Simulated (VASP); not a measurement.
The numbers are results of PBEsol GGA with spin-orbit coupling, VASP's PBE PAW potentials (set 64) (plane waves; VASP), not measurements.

A VASP calculation is set up with these files.

### POSCAR
```
Ca2GaCu2
1
   -2.1868620000     2.7286480000     4.5802410000
    2.1868620000    -2.7286480000     4.5802410000
    2.1868620000     2.7286480000    -4.5802410000
Ca Ga Cu
2 1 2
Direct
  0.3054900000   0.8054900000   0.5000000000
  0.6945100000   0.1945100000   0.5000000000
  0.0000000000   0.0000000000   0.0000000000
  0.7464700000   0.5000000000   0.2464700000
  0.2535300000   0.5000000000   0.7535300000
```

**INCAR**
```
SYSTEM = Ca2GaCu2
PREC = Accurate
ENCUT = 300
EDIFF = 1E-6
NELM = 100
ALGO = Normal
LREAL = .FALSE.
LASPH = .TRUE.
ISMEAR = -1
SIGMA = 0.1
GGA = PS
LMAXMIX = 4
LWAVE = .FALSE.
LCHARG = .FALSE.
ISIF = 2
LSORBIT = .TRUE.
LNONCOLLINEAR = .TRUE.
MAGMOM = 0.0 0.0 0.0 0.0 0.0 0.0 0.0 0.0 0.0 0.0 0.0 0.0 0.0 0.0 0.0
GGA_COMPAT = .FALSE.
LORBIT = 11
```

KPOINTS:
```
Automatic mesh
0
Gamma
5 5 5
0 0 0
```

POTCAR, in this order: Ca_sv Ga_d Cu (PBE.64 set). Program: vasp_ncl.

At this cut-off the stress carries a Pulay error, which pulls relaxed volumes low.

### Question
Estimate the energy per atom (σ→0), pressure, band gap (on the k-mesh).

### Answer

| Item | Value |
|---|---|
| energy per atom (σ→0) | -3.516 eV/atom |
| band gap (on the k-mesh) | none (metal, semimetal or under 0.01 eV) |
| pressure | -4.91 GPa |

**OSZICAR**
```
...
DAV:  10    -0.176255481380E+02   -0.25654E-01   -0.40058E-01  6004   0.344E+00    0.621E-01
DAV:  11    -0.176219822586E+02    0.35659E-02   -0.16998E-02  5616   0.108E+00    0.356E-01
DAV:  12    -0.176206862178E+02    0.12960E-02   -0.11487E-02  5134   0.135E+00    0.109E-01
DAV:  13    -0.176208420341E+02   -0.15582E-03   -0.28229E-03  6228   0.394E-01    0.735E-02
DAV:  14    -0.176208004226E+02    0.41612E-04   -0.33040E-04  5062   0.218E-01    0.286E-02
DAV:  15    -0.176207925595E+02    0.78630E-05   -0.13986E-04  5248   0.146E-01    0.175E-02
DAV:  16    -0.176207922655E+02    0.29405E-06   -0.76908E-06  4892   0.322E-02
   1 F= -.17620792E+02 E0= -.17581849E+02  d E =-.778863E-01  mag=     0.0000     0.0000     0.0000
```

The structure comes from a computed database's Ca2GaCu2 entry; how it stands against other phases isn't given here. The cell was not relaxed at this level. The k-mesh is coarse (spacing up to 0.37 per Å, 2π included), so the numbers may not be converged in it. The run is one of a series of settings (GGA_COMPAT = .FALSE., LNONCOLLINEAR = .TRUE., LSORBIT = .TRUE., MAGMOM = 0.0 0.0 0.0 0.0 0.0 0.0 0.0 0.0 0.0 0.0 0.0 0.0 0.0 0.0 0.0, program vasp_ncl against the base run), some of them coarse on purpose.
